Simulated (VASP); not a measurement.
# Ni5C2 in VASP: notebook

The runs below take Ni5C2 through single point, with vdW-DF, vdW-DF2.

Program: VASP 6.6.1. These are calculated values, not measurements. Logs are shortened: lines on timing, memory, paths and dates and some standing lists are left out, and cuts for length are marked.

## 1. The structure

The cell holds a slab with vacuum, 7 atoms: a = 2.492 Å, b = 2.492 Å, c = 23.336 Å, α = 90.00°, β = 90.00°, γ = 120.00°.

The cell was built by a generator and needn't be a form met in nature.

## 2. Single point, vdW-DF, collinear spin, ferromagnetic start

File INCAR:

```
PREC = Accurate
ENCUT = 520
EDIFF = 1E-7
ISMEAR = -1
SIGMA = 0.05
LREAL = F
LASPH = T
NELM = 120
ALGO = Normal
ISIF = 2
LWAVE = F
LCHARG = T
ISPIN = 2
MAGMOM = 1 1 1 1 1 0 0
LORBIT = 11
LMAXMIX = 4
GGA = RE
LUSE_VDW = T
AGGAC = 0.0
LELF = T
LVHAR = T
LVACPOTAV = T
NBANDS = 42
```

File KPOINTS:

```
regular mesh
0
Gamma
  12 12 1
```

File POSCAR:

```
Ni5C2
1.0
    2.4920000000      0.0000000000      0.0000000000
   -1.2460000000      2.1581353062      0.0000000000
    0.0000000000      0.0000000000     23.3360000000
Ni C
5 2
Direct
    0.0000000000      0.0000000000      0.2785395955
    0.3333333333      0.6666666667      0.3657010627
    0.6666666667      0.3333333333      0.4528625300
    0.0000000000      0.0000000000      0.5400239973
    0.3333333333      0.6666666667      0.6271854645
    0.3333333333      0.6666666667      0.7214604045
    0.6666666667      0.3333333333      0.7214604045
```

Potentials or basis: VASP PAW PBE potentials, release 64 (Ni, C).

Run with:

```sh
$ cat potpaw_PBE.64/Ni/POTCAR potpaw_PBE.64/C/POTCAR > POTCAR
$ mpirun -np 1 vasp_std > vasp.out
```

OUTCAR:

```text
PREC = Accurate
   ENCUT = 520
   EDIFF = 1E-7
   ISMEAR = -1
   LREAL = F
   LASPH = T
   NELM = 120
   ISIF = 2
   ISPIN = 2
   LORBIT = 11
   GGA = RE

 ion  position               nearest neighbor table
   1  0.000  0.000  0.279-   2 2.49   2 2.49   2 2.49
   2  0.333  0.667  0.366-   1 2.49   1 2.49   1 2.49   3 2.49   3 2.49   3 2.49
   3  0.667  0.333  0.453-   2 2.49   4 2.49   2 2.49   4 2.49   4 2.49   2 2.49
   4  0.000  0.000  0.540-   5 2.49   5 2.49   5 2.49   3 2.49   3 2.49   3 2.49
   5  0.333  0.667  0.627-   6 2.20   4 2.49   4 2.49   4 2.49
   6  0.333  0.667  0.721-   7 1.44   7 1.44   7 1.44   5 2.20
   7  0.667  0.333  0.721-   6 1.44   6 1.44   6 1.44

  LATTYP: Found a hexagonal cell.
 ALAT       =     2.4920000000
 C/A-ratio  =     9.3643659711

  Lattice vectors:

 A1 = (   2.4920000000,   0.0000000000,   0.0000000000)
 A2 = (  -1.2460000000,   2.1581353062,   0.0000000000)
 A3 = (   0.0000000000,   0.0000000000,  23.3360000000)

Analysis of symmetry for initial positions (statically):
=====================================================================
 Subroutine PRICEL returns:
 Original cell was already a primitive cell.

 Routine SETGRP: Setting up the symmetry group for a
 hexagonal supercell.

 Subroutine GETGRP returns: Found  6 space group operations
 (whereof  6 operations were pure point group operations)
 out of a pool of 24 trial point group operations.

The static configuration has the point symmetry C_3v.

Analysis of symmetry for dynamics (positions and initial velocities):
=====================================================================
 Subroutine PRICEL returns:
 Original cell was already a primitive cell.

 Routine SETGRP: Setting up the symmetry group for a
 hexagonal supercell.

 Subroutine GETGRP returns: Found  6 space group operations
 (whereof  6 operations were pure point group operations)
 out of a pool of 24 trial point group operations.

The dynamic configuration has the point symmetry C_3v.

Analysis of structural, dynamic, and magnetic symmetry:
=====================================================================
 Subroutine PRICEL returns:
 Original cell was already a primitive cell.

 Routine SETGRP: Setting up the symmetry group for a
 hexagonal supercell.

 Subroutine GETGRP returns: Found  6 space group operations
 (whereof  6 operations were pure point group operations)
 out of a pool of 24 trial point group operations.

The overall configuration has the point symmetry C_3v.

[... 146 lines left out ...]
  ext. energy  EPLUGINS =         0.00000000
  ---------------------------------------------------
  free energy    TOTEN  =       -23.31570620 eV

  energy without entropy =      -23.23458284  energy(sigma->0) =      -23.27514452

 E-fermi :   2.9749     XC(G=0):  -7.9241

 val. band max:        2.9621548727   @ k =   0.3333   0.1667   0.0000
 cond. band min:       2.9781129939   @ k =   0.3333   0.2500   0.0000
 fundamental gap:      0.0159581212
 Fermi energy:         2.9748859479

 spin component 1

 k-point     1 :       0.0000    0.0000    0.0000
  band No.  band energies     occupation
      1     -17.4160      1.00000
      2      -6.4822      1.00000
      3      -5.4440      1.00000
      4      -4.4136      1.00000
      5      -3.0801      1.00000
      6      -2.0328      1.00000
[... 825 lines left out ...]
     40      11.2980      0.00000
     41      12.2298      0.00000
 Fermi energy:         2.9748859479

 spin component 2

 k-point     1 :       0.0000    0.0000    0.0000
  band No.  band energies     occupation
      1     -17.4064      1.00000
      2      -6.4849      1.00000
      3      -5.4915      1.00000
      4      -4.4530      1.00000
      5      -3.0733      1.00000
      6      -1.8488      1.00000
[... 825 lines left out ...]
     40      11.4487      0.00000
     41      12.4056      0.00000
 [bands above 41 left out]

------------------------ aborting loop because EDIFF is reached ----------------------------------------

  FORCE on cell =-STRESS in cart. coord.  units (eV):
  Direction    XX          YY          ZZ          XY          YZ          ZX
  --------------------------------------------------------------------------------------
  -------------------------------------------------------------------------------------
  Total        2.6600725      2.6600725      2.1759132      0.0000000      0.0000000      0.0000000
  in kB       33.9586897     33.9586897     27.7778754      0.0000000      0.0000000      0.0000000
  external PRESSURE =      31.8984183 kB  Pullay stress =       0.0000000 kB

 VOLUME and BASIS-vectors are now :
 -----------------------------------------------------------------------------
  energy-cutoff  :      520.00
  volume of cell :      125.50
      direct lattice vectors                 reciprocal lattice vectors
     2.492000000  0.000000000  0.000000000     0.401284109  0.231681488  0.000000000
    -1.246000000  2.158135306  0.000000000     0.000000000  0.463362977  0.000000000
     0.000000000  0.000000000 23.336000000     0.000000000  0.000000000  0.042852245

 POSITION                                       TOTAL-FORCE (eV/Angst)
 -----------------------------------------------------------------------------------
      0.00000      0.00000      6.50000         0.000000     -0.000000     -0.132085
     -0.00000      1.43876      8.53400         0.000000     -0.000000     -0.099716
      1.24600      0.71938     10.56800         0.000000      0.000000      0.016902
      0.00000      0.00000     12.60200        -0.000000      0.000000      0.001959
     -0.00000      1.43876     14.63600        -0.000000      0.000000     -0.052171
     -0.00000      1.43876     16.83600         0.000000      0.000000      0.061188
      1.24600      0.71938     16.83600        -0.000000      0.000000      0.203924
 -----------------------------------------------------------------------------------
    total drift:                                0.000001     -0.000001      0.003286

  FREE ENERGIE OF THE ION-ELECTRON SYSTEM (eV)
  ---------------------------------------------------
  free  energy   TOTEN  =       -23.3157061968 eV

  energy  without entropy=      -23.2345828385  energy(sigma->0) =      -23.27514452

Total vdW correction in eV:     10.4348694

 total charge

# of ion       s       p       d       tot
------------------------------------------
    1        0.486   0.365   8.336   9.187
    2        0.490   0.478   8.346   9.314
    3        0.496   0.481   8.345   9.322
    4        0.491   0.484   8.342   9.317
    5        0.464   0.438   8.411   9.312
    6        0.855   1.792   0.000   2.647
    7        0.861   1.760   0.000   2.621
--------------------------------------------------
tot          4.143   5.798  41.779  51.720

 magnetization (x)

# of ion       s       p       d       tot
------------------------------------------
    1       -0.006  -0.022   0.674   0.646
    2       -0.008  -0.026   0.697   0.663
    3       -0.006  -0.025   0.662   0.632
    4       -0.007  -0.022   0.643   0.615
    5       -0.005  -0.021   0.567   0.540
    6       -0.001  -0.018   0.000  -0.019
    7        0.002   0.027   0.000   0.029
--------------------------------------------------
tot         -0.030  -0.106   3.242   3.106
```

Wall time 12 min (1 thread of AMD EPYC 9R45 (Zen 5), shared host); peak memory 0.73 GiB.

Results:

```
Free energy                                           : -23.3157 eV
Largest force                                         : 0.204 eV/Å
Band gap on the k mesh                                : none (metal or under the smearing width)
Net moment                                            : 3.05 μB per cell
Site moments                                          : Ni +0.65, +0.66, +0.63, +0.61, +0.54; C -0.02, +0.03 μB
Valence electrons inside the program's atomic spheres : Ni 9.19, 9.31, 9.32; C 2.65, 2.62
```

Forces in eV/Å, atoms in the order of the input:
```
Ni   0.000  0.000 -0.132
Ni   0.000  0.000 -0.100
Ni   0.000  0.000  0.017
Ni   0.000  0.000  0.002
Ni   0.000  0.000 -0.052
C    0.000  0.000  0.061
C    0.000  0.000  0.204
```

Caveat: the PAW data sets were made with another functional, which shifts forces and pressure a little.

## 3. Single point, vdW-DF2, collinear spin, ferromagnetic start

Edit INCAR of step 2 so:

```diff
@@ -16,5 +16,6 @@
 LMAXMIX = 4
-GGA = RE
+GGA = ML
 LUSE_VDW = T
 AGGAC = 0.0
+ZAB_VDW = -1.8867
 LELF = T
```

KPOINTS is that of step 2.

POSCAR is that of step 2.

Potentials or basis: VASP PAW PBE potentials, release 64 (Ni, C).

Run with:

```sh
$ cat potpaw_PBE.64/Ni/POTCAR potpaw_PBE.64/C/POTCAR > POTCAR
$ mpirun -np 1 vasp_std > vasp.out
```

Wall time 11 min (1 thread of AMD EPYC 9R45 (Zen 5), shared host); peak memory 0.74 GiB.

Results (log left out):

```
Free energy                                           : -24.3844 eV
Largest force                                         : 0.421 eV/Å
Band gap on the k mesh                                : none (metal or under the smearing width)
Net moment                                            : 2.79 μB per cell
Site moments                                          : Ni +0.60, +0.62, +0.58, +0.55, +0.50; C -0.02, +0.03 μB
Valence electrons inside the program's atomic spheres : Ni 9.21, 9.34, 9.35; C 2.65, 2.63
```

Forces in eV/Å, atoms in the order of the input:
```
Ni   0.000  0.000 -0.326
Ni   0.000  0.000 -0.093
Ni   0.000  0.000  0.022
Ni   0.000  0.000 -0.018
Ni   0.000  0.000 -0.143
C    0.000  0.000  0.136
C    0.000  0.000  0.421
```

Levels at points of the mesh, in eV from the Fermi level:
Spin up:
```
           k point  band 27  band 28  band 29  band 30  band 31  band 32  band 33  band 34
(0.00, 0.00, 0.00)    -1.15    -0.96    -0.96    -0.68    -0.68    -0.54    -0.54    -0.04
(0.50, 0.00, 0.00)    -0.42    -0.35    -0.28     0.13     1.14     2.03     2.56     2.80
```
Spin down:
| k point | band 24 | band 25 | band 26 | band 27 | band 28 | band 29 |
| --- | --- | --- | --- | --- | --- | --- |
| (0.00, 0.00, 0.00) | -0.77 | -0.77 | -0.71 | -0.71 | -0.47 | -0.47 |
| (0.50, 0.00, 0.00) | 0.13 | 0.13 | 0.17 | 0.25 | 0.31 | 0.39 |

Caveat: the PAW data sets were made with another functional, which shifts forces and pressure a little.
